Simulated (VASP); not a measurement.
## ZrB: relaxation of cell and atoms with PBEsol

ZrB:

```xyz
2
Lattice="0.0000 2.3250 2.3250 2.3250 0.0000 2.3250 2.3250 2.3250 0.0000" Properties=species:S:1:pos:R:3 pbc="T T T"
Zr    0.0000    0.0000    0.0000
B     2.3250    2.3250    2.3250
```

```json
{
 "Program": "VASP 6.6.1",
 "Task": "relaxation of cell and atoms",
 "Functional": "PBEsol",
 "Potentials or basis": "VASP PAW PBE potentials, release 64 (Zr_sv, B)",
 "Cutoff": "600 eV",
 "k mesh": "8 × 8 × 8",
 "Occupations": "fermi-dirac, width 0.05 eV",
 "Spin": "no spin polarisation",
 "Ladder": "gaps",
 "Further INCAR settings": "ALGO = Normal; EDIFF = 1e-06; IBRION = 2; EDIFFG = -0.01; NSW = 40; ISIF = 3"
}
```

```json
{
  "Relaxed volume": "14.39 Å³/atom",
  "Relaxed cell": "a = 3.440 Å, b = 3.440 Å, c = 3.440 Å, α = 60.00°, β = 60.00°, γ = 60.00°",
  "Space group after relaxing (to 0.05 Å)": "Fm-3m (No. 225)",
  "Energy gained by relaxing": "152.6 meV/atom",
  "Ionic steps": "17",
  "Pressure after relaxing": "0.1 GPa",
  "Band gap on the k mesh": "none (metal or under the smearing width)"
}
```

Step by step:
```csv
step,energy change (eV),largest force (eV/Å),pressure (GPa),volume (Å³)
1,0.0000,0.0000,29.88,25.14
2,0.1604,0.0000,-21.75,34.66
3,-0.3047,0.0000,-0.95,28.95
4,-0.3052,0.0000,-0.13,28.81
5,-0.3051,0.0000,0.32,28.73
6,-0.3051,0.0000,0.34,28.74
7,-0.3051,0.0000,0.31,28.74
8,-0.3051,0.0000,0.30,28.74
9,-0.3051,0.0000,0.30,28.74
10,-0.3051,0.0000,0.29,28.74
11,-0.3051,0.0000,0.30,28.74
12,-0.3051,0.0000,0.30,28.74
13,-0.3051,0.0000,0.30,28.74
14,-0.3051,0.0000,0.31,28.74
15,-0.3051,0.0000,0.25,28.75
16,-0.3051,0.0000,0.20,28.76
17,-0.3052,0.0000,0.11,28.78
```

Final structure:
```yaml
crystal:
  lattice:
    - [0.00000, 2.43232, 2.43232]
    - [2.43232, 0.00000, 2.43232]
    - [2.43232, 2.43232, 0.00000]
  atoms:
    - { symbol: Zr, position: [0.00000, 0.00000, 0.00000] }
    - { symbol: B, position: [0.50000, 0.50000, 0.50000] }
```

Levels at points of the mesh, in eV from the Fermi level:
```
           k point  band 5  band 6  band 7  band 8  band 9  band 10  band 11
(0.00, 0.00, 0.00)   -8.10    1.71    1.71    1.71    3.19     3.19     3.49
(0.50, 0.00, 0.00)   -4.08   -3.91   -1.22   -1.22    4.92     4.92     6.24
(0.50, 0.50, 0.00)   -6.15   -0.89   -0.75    2.11    2.11     4.67     5.87
```

Run time: 73 s on 1 thread of Intel(R) Xeon(R) Platinum 8259CL CPU @ 2.50GHz (Skylake/Cascade Lake), with other jobs on the host, peak memory 0.17 GiB.

Caveat: the PAW data sets were made with another functional, which shifts forces and pressure a little; the volume moved by +14 % from the deposited cell, more than functionals usually miss. Zero-point motion and thermal expansion aren't in these numbers.
